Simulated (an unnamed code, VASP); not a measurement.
# Ti2AlN3 (TiN(111)/AlN(0001) capacitor, 3 bilayers of AlN): VASP beside the unnamed code

Aim: how closely do two programs agree when they are given the same cell, functional and k mesh? Of the first pair: The structure shown is the start of the unnamed-code relaxation below; VASP solves that cell, so the two are compared at the walk's first step.

Calculated with the unnamed code; plane waves, with VASP 6.6.1 beside it; PBE.

**1. The starting structure**

The cell holds 72 atoms: 24 Ti, 36 N and 12 Al. Its edges and angles: a = 6.160 Å, b = 6.160 Å, c = 21.972 Å, α = 86.0°, β = 90.0°, γ = 120.0°. It derives from AlN (wurtzite AlN). Six (111) layers of rock-salt TiN and 3 wurtzite bilayers of AlN on one nitrogen lattice, 2 x 2 surface cells of 3.08 A, periodic; (so at first; earlier steps may have moved the atoms), displaced by a Gaussian of 0.015 A. Lattice constants are starting values near those of PBE. The structure's axis is c.

As a file:

```xyz
72
Lattice="6.1600 0.0000 0.0000 -3.0800 5.3347 0.0000 0.0000 1.7782 21.9000" Properties=species:S:1:pos:R:3 pbc="T T T"
Ti    0.0268    1.7848    1.2014
Ti    3.0787    5.3253    3.5993
Ti    1.5532    0.9148    6.0008
Ti    0.0148    1.7617    8.3822
Ti    3.0646    5.3240   10.8094
Ti   -1.5288    6.2535   13.1814
Ti   -1.5177    4.4288    1.2126
Ti    4.6357    2.6874    3.5971
Ti    0.0023    3.5405    6.0065
Ti   -1.5423    4.4721    8.4072
Ti    4.5991    2.6882   10.7794
Ti    0.0022    3.5740   13.1996
Ti    3.0896    1.7830    1.1922
Ti   -0.0103    5.3420    3.6128
Ti    4.6099    0.8955    5.9888
Ti    3.0788    1.7824    8.3903
Ti    0.0122    5.3269   10.8083
Ti    1.5321    6.1987   13.1864
Ti    1.5361    4.4261    1.2402
Ti    1.5240    2.6729    3.6128
Ti    3.0781    3.5321    5.9815
Ti    1.5660    4.4560    8.3923
Ti    1.5247    2.6714   10.8096
Ti    3.0781    3.5602   13.2068
N     1.5120    0.8850    2.3948
N    -0.0071    1.7585    4.8132
N     3.0739    5.3265    7.1768
N     1.5370    0.9114    9.6036
N    -0.0024    1.7667   11.9966
N     3.0706    5.3226   14.3638
N    -0.0020    1.7539   16.9096
N     3.0712    5.3216   19.4006
N     0.0128    0.0166    0.0169
N    -0.0279    3.5474    2.3713
N    -1.5134    4.4355    4.8022
N     4.6491    2.6520    7.2134
N     0.0102    3.5661    9.6038
N    -1.5364    4.4548   11.9874
N     4.6067    2.6237   14.3855
N    -1.5343    4.4370   16.8983
N     4.6524    2.6805   19.3806
N     4.6222    4.4376   21.8890
N     4.6172    0.8829    2.4110
N     3.0873    1.7657    4.8202
N    -0.0262    5.3381    7.2042
N     4.6089    0.8866    9.6286
N     3.0729    1.7714   12.0128
N     0.0013    5.3366   14.4185
N     3.0778    1.7908   16.9075
N     0.0009    5.3348   19.4065
N     0.0149    5.3228    0.0011
N     3.0789    3.5342    2.4210
N     1.5302    4.4392    4.7919
N     1.5379    2.6830    7.2095
N     3.0782    3.5260    9.5856
N     1.5316    4.4368   11.9769
N     1.5282    2.6972   14.4179
N     1.5423    4.4453   16.9072
N     1.5383    2.6732   19.3942
N     1.5699    2.6621    0.0037
Al   -0.0138    1.7629   14.9969
Al    3.0746    5.3086   17.4709
Al   -0.0337    1.7742   19.9951
Al   -1.5488    4.4378   14.9656
Al    4.6302    2.6546   17.4755
Al   -1.5412    4.4541   19.9984
Al    3.0693    1.7892   14.9864
Al   -0.0129    5.3508   17.4617
Al    3.0691    1.7777   19.9778
Al    1.5386    4.4377   14.9752
Al    1.5515    2.6878   17.4972
Al    1.5312    4.4742   19.9730
```

**2. The unnamed code: relaxation, PBE**

The unnamed code runs on its default PAW (the set named soft_2) files.

The two programs are compared at the cell with which this relaxation starts, whose forces are those of its first step.

The input, input.yaml:

```yaml
crystal:
  lattice:
    - [6.16, 0.0, 0.0]
    - [-3.08, 5.33472, 0.0]
    - [0.0, 1.77824, 21.9]
  atoms:
    - { symbol: Ti, position: [0.16249, 0.31627, 0.05486] }
    - { symbol: "N", position: [0.31018, 0.12944, 0.10935] }
    - { symbol: Ti, position: [0.97152, 0.94345, 0.16435] }
    - { symbol: "N", position: [0.12703, 0.25638, 0.21978] }
    - { symbol: Ti, position: [0.29222, 0.08014, 0.27401] }
    - { symbol: "N", position: [0.94363, 0.88923, 0.32771] }
    - { symbol: Ti, position: [0.10372, 0.20265, 0.38275] }
    - { symbol: "N", position: [0.26184, 0.02467, 0.43852] }
    - { symbol: Ti, position: [0.91424, 0.83347, 0.49358] }
    - { symbol: "N", position: [0.0739, 0.14858, 0.54779] }
    - { symbol: Ti, position: [0.23761, 0.97159, 0.60189] }
    - { symbol: "N", position: [0.88803, 0.77911, 0.65588] }
    - { symbol: Al, position: [0.04885, 0.10219, 0.68479] }
    - { symbol: "N", position: [0.03537, 0.07139, 0.77213] }
    - { symbol: Al, position: [0.86372, 0.72918, 0.79776] }
    - { symbol: "N", position: [0.84969, 0.70225, 0.88587] }
    - { symbol: Al, position: [0.00865, 0.02824, 0.91302] }
    - { symbol: "N", position: [0.00351, 0.00286, 0.00077] }
    - { symbol: Ti, position: [0.15949, 0.81173, 0.05537] }
    - { symbol: "N", position: [0.30991, 0.62888, 0.10828] }
    - { symbol: Ti, position: [0.97705, 0.449, 0.16425] }
    - { symbol: "N", position: [0.13349, 0.75834, 0.21928] }
    - { symbol: Ti, position: [0.2865, 0.57225, 0.27427] }
    - { symbol: "N", position: [0.94838, 0.38732, 0.32938] }
    - { symbol: Ti, position: [0.1048, 0.71034, 0.38389] }
    - { symbol: "N", position: [0.2628, 0.5223, 0.43853] }
    - { symbol: Ti, position: [0.91652, 0.33984, 0.49221] }
    - { symbol: "N", position: [0.07688, 0.6526, 0.54737] }
    - { symbol: Ti, position: [0.23487, 0.46904, 0.60272] }
    - { symbol: "N", position: [0.88426, 0.27285, 0.65687] }
    - { symbol: Al, position: [0.05061, 0.60409, 0.68336] }
    - { symbol: "N", position: [0.03818, 0.57451, 0.77161] }
    - { symbol: Al, position: [0.86746, 0.23161, 0.79797] }
    - { symbol: "N", position: [0.85899, 0.20747, 0.88496] }
    - { symbol: Al, position: [0.01507, 0.53053, 0.91317] }
    - { symbol: "N", position: [0.9997, 0.49867, 0.9995] }
    - { symbol: Ti, position: [0.6596, 0.31607, 0.05444] }
    - { symbol: "N", position: [0.81394, 0.1288, 0.11009] }
    - { symbol: Ti, position: [0.47151, 0.94638, 0.16497] }
    - { symbol: "N", position: [0.62999, 0.25762, 0.2201] }
    - { symbol: Ti, position: [0.78671, 0.07671, 0.27346] }
    - { symbol: "N", position: [0.44124, 0.89098, 0.32896] }
    - { symbol: Ti, position: [0.60301, 0.2064, 0.38312] }
    - { symbol: "N", position: [0.75802, 0.01964, 0.43966] }
    - { symbol: Ti, position: [0.419, 0.83403, 0.49353] }
    - { symbol: "N", position: [0.57344, 0.1492, 0.54853] }
    - { symbol: Ti, position: [0.72935, 0.96125, 0.60212] }
    - { symbol: "N", position: [0.39066, 0.7809, 0.65838] }
    - { symbol: Al, position: [0.5519, 0.10729, 0.68431] }
    - { symbol: "N", position: [0.53881, 0.07834, 0.77203] }
    - { symbol: Al, position: [0.36652, 0.73723, 0.79734] }
    - { symbol: "N", position: [0.35246, 0.70463, 0.88614] }
    - { symbol: Al, position: [0.51281, 0.02916, 0.91223] }
    - { symbol: "N", position: [0.5013, 0.99775, 5.0e-05] }
    - { symbol: Ti, position: [0.65477, 0.81081, 0.05663] }
    - { symbol: "N", position: [0.81264, 0.62564, 0.11055] }
    - { symbol: Ti, position: [0.47042, 0.44605, 0.16497] }
    - { symbol: "N", position: [0.62801, 0.75919, 0.21881] }
    - { symbol: Ti, position: [0.78522, 0.57106, 0.27313] }
    - { symbol: "N", position: [0.44625, 0.39319, 0.3292] }
    - { symbol: Ti, position: [0.60799, 0.70755, 0.38321] }
    - { symbol: "N", position: [0.75723, 0.51506, 0.4377] }
    - { symbol: Ti, position: [0.41563, 0.33623, 0.49359] }
    - { symbol: "N", position: [0.57333, 0.64938, 0.54689] }
    - { symbol: Ti, position: [0.73286, 0.46635, 0.60305] }
    - { symbol: "N", position: [0.39116, 0.28614, 0.65835] }
    - { symbol: Al, position: [0.55173, 0.60392, 0.6838] }
    - { symbol: "N", position: [0.53834, 0.57594, 0.77202] }
    - { symbol: Al, position: [0.37063, 0.23752, 0.79896] }
    - { symbol: "N", position: [0.35268, 0.2059, 0.88558] }
    - { symbol: Al, position: [0.51592, 0.5347, 0.91201] }
    - { symbol: "N", position: [0.50433, 0.49896, 0.00017] }
kpoints:
  mp_grid: { grid: [4, 4, 1] }
hamiltonian:
  xc: pbe
scf:
  occupations: { method: fermi_dirac, width: 0.1 }
output:
  forces: true
relax:
  f_tol: 0.04
  max_steps: 150
  cell: { fix: [a, b, alpha, beta, gamma] }
```

The run is started by

```sh
dft run input.yaml --threads 6 --pin off --max-ram 102400MiB --backend cuda --events-out ev --progress --plain --runs-dir out
```

Numbers of over 12 decimals in the logs are rounded to 6 here.

Log:

```text
Engine: dft, x86_64-unknown-linux-gnu
Pseudopotentials: kind: paw
Pseudopotential: Ti, paw, valence charge 12, recommended cutoff 420 eV (normal), Ti.paw
Pseudopotential: N, paw, valence charge 5, recommended cutoff 420 eV (normal), N.paw
Pseudopotential: Al, paw, valence charge 3, recommended cutoff 420 eV (normal), Al.paw
Functional definition: PBE
  parameter kappa = 0.804
  parameter beta = 0.066725
  exchange = pbe_x(kappa = kappa, mu = beta*pi^2/3)
  correlation = pbe_c(beta = beta)
concurrent solve slots: 5 of 6 are kept, ahead of what memory takes: no pass of the eigensolver takes more rounds on 5
device memory: the entry about to start is reckoned to put 15.0 GiB on a device that reports 61.8 GiB free
GPU FFT provider: cuFFT
GPU libraries: cuBLAS 13.8.2, cuFFT 12.4.0, cuSOLVER 12.3.4
Crystal: 72 atoms, lattice volume = 719.675 Å³
Basis set: ecut = 420 eV, 14073 PW (Γ), exchange–correlation on 90×90×300 points (8 copies of the dense FFT grid, shifted against one another)
Bands: 324, of which v1, the nominal top of the filled ones, is band 252 counted from 1 (251 counted from 0)
Symmetry: 1 space group operations
Space group: P1 (ITA 1), of the structure as read, at distance tolerance 9.0e-5 Å
k-points: 10 of 16 (time reversal used)
Non-local potential: Ti, projectors of the file, l = 0: 3, l = 1: 2, l = 2: 3, l = 3: 1
Non-local potential: N, projectors of the file, l = 0: 2, l = 1: 2, l = 2: 1
Non-local potential: Al, projectors of the file, l = 0: 2, l = 1: 2, l = 2: 1
PAW form: soft (Blöchl's): semilocal exchange-correlation on the pseudo side does not see the compensation charge
PAW one-centre angular grid: Ti, 590 points (default); XC on 64 Gauss nodes
PAW one-centre angular grid: N, 110 points (default); XC on 64 Gauss nodes
PAW one-centre angular grid: Al, 110 points (default); XC on 64 Gauss nodes
Initial density: superposition of atomic densities (neutral atoms: chi_scale 0, normalization atom), corrected by the library's trained network
Initial wavefunctions: pseudopotential atomic-orbital guess
GPU buffer pool allocated for 303750 grid points (all kernels)
GPU transforms: local potential and band sums: pruned to the plane-wave sphere, on 45×45×150
Functional: x = pbe(κ = 0.804, μ = 0.219515), c = pbe(β = 0.066725)
SCF iter   1: F=—  HF=-80369.257648 eV  |F-HF|=—  |Δ(HF+E_count)|=         —  Δρ=1.20e-2  dr2=2.17e1  ethr=1.77e-3  ⟨swp⟩=5.2  Hψ=12550  notcnv=0
preconditioner: auto → Kerker (q_TF=auto, 2.571 Å⁻¹)  [metal: Δε(μ)=0.013 eV  Ē_g=8.672 eV  σ=0.100 eV  W_gap=0.03  n_scr=216 (ndim 8)  ℏωp=24.4 eV  f_vac=0.000  D(μ)=22.90/eV (n_scr^D=172)]
SCF iter   2: F=—  HF=-80369.009524 eV  |F-HF|=—  |Δ(HF+E_count)|=   2.48e-1  Δρ=5.87e-3  dr2=8.23e0  ethr=1.77e-3  ⟨swp⟩=1.3  Hψ=3733  notcnv=0
SCF iter   3: F=—  HF=-80368.846761 eV  |F-HF|=—  |Δ(HF+E_count)|=   1.63e-1  Δρ=1.64e-3  dr2=7.15e-1  ethr=1.63e-3  ⟨swp⟩=1.0  Hψ=3240  notcnv=0
SCF iter   4: F=—  HF=-80368.811428 eV  |F-HF|=—  |Δ(HF+E_count)|=   3.53e-2  Δρ=8.90e-4  dr2=7.43e-2  ethr=1.42e-4  ⟨swp⟩=2.1  Hψ=3996  notcnv=0
SCF iter   5: F=—  HF=-80368.807011 eV  |F-HF|=—  |Δ(HF+E_count)|=   4.42e-3  Δρ=5.04e-4  dr2=2.11e-2  ethr=1.47e-5  ⟨swp⟩=2.0  Hψ=3780  notcnv=0
SCF iter   6: F=—  HF=-80368.807661 eV  |F-HF|=—  |Δ(HF+E_count)|=   6.50e-4  Δρ=2.85e-4  dr2=4.84e-3  ethr=4.19e-6  ⟨swp⟩=2.0  Hψ=4472  notcnv=0
SCF iter   7: F=—  HF=-80368.805598 eV  |F-HF|=—  |Δ(HF+E_count)|=   2.06e-3  Δρ=1.46e-4  dr2=3.57e-4  ethr=9.61e-7  ⟨swp⟩=2.0  Hψ=4648  notcnv=0
SCF iter   8: F=—  HF=-80368.801875 eV  |F-HF|=—  |Δ(HF+E_count)|=   3.72e-3  Δρ=5.53e-5  dr2=4.83e-5  ethr=7.08e-8  ⟨swp⟩=2.0  Hψ=4759  notcnv=0
SCF iter   9: F=—  HF=-80368.804838 eV  |F-HF|=—  |Δ(HF+E_count)|=   2.96e-3  Δρ=2.13e-5  dr2=1.24e-5  ethr=9.58e-9  ⟨swp⟩=2.0  Hψ=4785  notcnv=0
SCF iter  10: F=—  HF=-80368.804836 eV  |F-HF|=—  |Δ(HF+E_count)|=   1.34e-6  Δρ=8.16e-6  dr2=2.91e-6  ethr=2.47e-9  ⟨swp⟩=2.0  Hψ=4647  notcnv=0
SCF iter  11: F=—  HF=-80368.804836 eV  |F-HF|=—  |Δ(HF+E_count)|=   3.77e-7  Δρ=4.39e-6  dr2=1.20e-6  ethr=5.78e-10  ⟨swp⟩=2.0  Hψ=4484  notcnv=0
SCF iter  12: F=—  HF=-80368.804836 eV  |F-HF|=—  |Δ(HF+E_count)|=   9.17e-8  Δρ=2.69e-6  dr2=6.75e-7  ethr=2.37e-10  ⟨swp⟩=2.0  Hψ=4437  notcnv=0
SCF iter  13: F=—  HF=-80368.804836 eV  |F-HF|=—  |Δ(HF+E_count)|=   5.15e-8  Δρ=1.31e-6  dr2=4.33e-7  ethr=1.34e-10  ⟨swp⟩=2.0  Hψ=3736  notcnv=0
SCF iter  14: F=—  HF=-80368.804836 eV  |F-HF|=—  |Δ(HF+E_count)|=   3.62e-8  Δρ=1.18e-6  dr2=2.47e-7  ethr=8.59e-11  ⟨swp⟩=1.7  Hψ=3247  notcnv=0
SCF iter  15: F=-80368.804836 eV  HF=-80368.804836 eV  |F-HF|=4.68e-8  |Δ(HF+E_count)|=   2.72e-8  Δρ=1.01e-6  dr2=5.24e-8  ethr=1.98e-11  ⟨swp⟩=2.4  Hψ=9037  notcnv=0
SCF 1 converged in 15 iterations: F = -80368.804836 eV  dr2 = 5.24e-8
[...]
--- Relaxed structure (7 steps of the walk, 7 accepted, 2 SCFs on fresh bases) ---
  F+E_penalty+E_count = -80375.18037652 eV   max|allowed force component| = 4.614e-3 eV/Å   (the final SCF, on the basis selected at the relaxed cell)
  cell:  # Å, volume = 733.7091 Å³
    - [6.16, 1.207809526045847e-16, -9.502514528650551e-18]
    - [-3.08, 5.334718, 0.00418273]
    - [1.0831904191768921e-18, 1.795410, 22.328476]
  atoms:
    - { symbol: Ti, position: [0.158115, 0.316261, 0.051659] }
    - { symbol: N, position: [0.315287, 0.130821, 0.108250] }
    - { symbol: Ti, position: [0.972872, 0.946052, 0.162227] }
    - { symbol: N, position: [0.130471, 0.261215, 0.216392] }
    - { symbol: Ti, position: [0.288094, 0.076445, 0.270347] }
    - { symbol: N, position: [0.945661, 0.891595, 0.324470] }
    - { symbol: Ti, position: [0.103384, 0.207021, 0.377703] }
    - { symbol: N, position: [0.260951, 0.022160, 0.432092] }
    - { symbol: Ti, position: [0.918294, 0.836819, 0.487834] }
    - { symbol: N, position: [0.076040, 0.152289, 0.540971] }
    - { symbol: Ti, position: [0.234700, 0.969567, 0.588541] }
    - { symbol: N, position: [0.889227, 0.778705, 0.662239] }
    - { symbol: Al, position: [0.050392, 0.101002, 0.694950] }
    - { symbol: N, position: [0.036633, 0.073510, 0.778444] }
    - { symbol: Al, position: [0.864820, 0.729897, 0.808936] }
    - { symbol: N, position: [0.851025, 0.702293, 0.892502] }
    - { symbol: Al, position: [0.012563, 0.025377, 0.922872] }
    - { symbol: N, position: [-0.000858663, -0.00148695, 0.00603856] }
    - { symbol: Ti, position: [0.158135, 0.816327, 0.051673] }
    - { symbol: N, position: [0.315283, 0.630819, 0.108253] }
    - { symbol: Ti, position: [0.972882, 0.446066, 0.162210] }
    - { symbol: N, position: [0.130469, 0.761202, 0.216391] }
    - { symbol: Ti, position: [0.288110, 0.576458, 0.270344] }
    - { symbol: N, position: [0.945669, 0.391602, 0.324472] }
    - { symbol: Ti, position: [0.103399, 0.707052, 0.377703] }
    - { symbol: N, position: [0.260949, 0.522159, 0.432092] }
    - { symbol: Ti, position: [0.918265, 0.336833, 0.487829] }
    - { symbol: N, position: [0.076012, 0.652295, 0.540969] }
    - { symbol: Ti, position: [0.234634, 0.469578, 0.588538] }
    - { symbol: N, position: [0.889258, 0.278701, 0.662255] }
    - { symbol: Al, position: [0.050381, 0.601001, 0.694950] }
    - { symbol: N, position: [0.036643, 0.573521, 0.778444] }
    - { symbol: Al, position: [0.864826, 0.229897, 0.808935] }
    - { symbol: N, position: [0.851022, 0.202294, 0.892501] }
    - { symbol: Al, position: [0.012556, 0.525373, 0.922871] }
    - { symbol: N, position: [0.999121, 0.498487, 1.006038] }
    - { symbol: Ti, position: [0.658112, 0.316311, 0.051658] }
    - { symbol: N, position: [0.815295, 0.130827, 0.108249] }
    - { symbol: Ti, position: [0.472877, 0.946082, 0.162228] }
    - { symbol: N, position: [0.630477, 0.261214, 0.216392] }
    - { symbol: Ti, position: [0.788098, 0.076439, 0.270342] }
    - { symbol: N, position: [0.445675, 0.891596, 0.324471] }
    - { symbol: Ti, position: [0.603354, 0.207015, 0.377701] }
    - { symbol: N, position: [0.760958, 0.022167, 0.432092] }
    - { symbol: Ti, position: [0.418330, 0.836822, 0.487829] }
    - { symbol: N, position: [0.576035, 0.152287, 0.540970] }
    - { symbol: Ti, position: [0.734695, 0.969553, 0.588541] }
    - { symbol: N, position: [0.389225, 0.778707, 0.662238] }
    - { symbol: Al, position: [0.550387, 0.100998, 0.694951] }
[...]
- { symbol: Al, position: [0.364821, 0.729895, 0.808936] }
[...]
- { symbol: Al, position: [0.512559, 0.025376, 0.922872] }
[...]
- { symbol: Ti, position: [0.658110, 0.816307, 0.051715] }
[...]
- { symbol: Ti, position: [0.472868, 0.446063, 0.162225] }
    - { symbol: N, position: [0.630471, 0.761207, 0.216391] }
    - { symbol: Ti, position: [0.788097, 0.576440, 0.270341] }
    - { symbol: N, position: [0.445673, 0.391613, 0.324471] }
    - { symbol: Ti, position: [0.603398, 0.707034, 0.377709] }
    - { symbol: N, position: [0.760957, 0.522159, 0.432091] }
    - { symbol: Ti, position: [0.418289, 0.336871, 0.487828] }
    - { symbol: N, position: [0.576002, 0.652283, 0.540963] }
    - { symbol: Ti, position: [0.734642, 0.469579, 0.588541] }
    - { symbol: N, position: [0.389255, 0.278694, 0.662236] }
    - { symbol: Al, position: [0.550374, 0.600998, 0.694944] }
    - { symbol: N, position: [0.536642, 0.573517, 0.778439] }
    - { symbol: Al, position: [0.364827, 0.229896, 0.808935] }
    - { symbol: N, position: [0.351021, 0.202293, 0.892500] }
    - { symbol: Al, position: [0.512558, 0.525370, 0.922871] }
    - { symbol: N, position: [0.499131, 0.498484, 0.00603725] }
```

Elapsed: 33 s, on 1 × NVIDIA H100 80GB HBM3 with 6 threads of AMD EPYC 7R13 (Zen 3), shared host; peak memory 1.4 GiB.

(Part 1 of 2 ends here.)

[Lines on the potential files, build, host, timing and source positions are cut from VASP's logs without a mark.]

[Logs are printed without paths, hosts, clocks, repeated set-up lines and the standing remarks that a program may print on its own settings, such as how far it seeks lower states.]

[Hosts, paths, dates, database ids (printed as entryN), source tags and the programs' standing remarks are cut or masked in the printed files.]

[VASP runs that did not converge can be left out without a line of their own.]
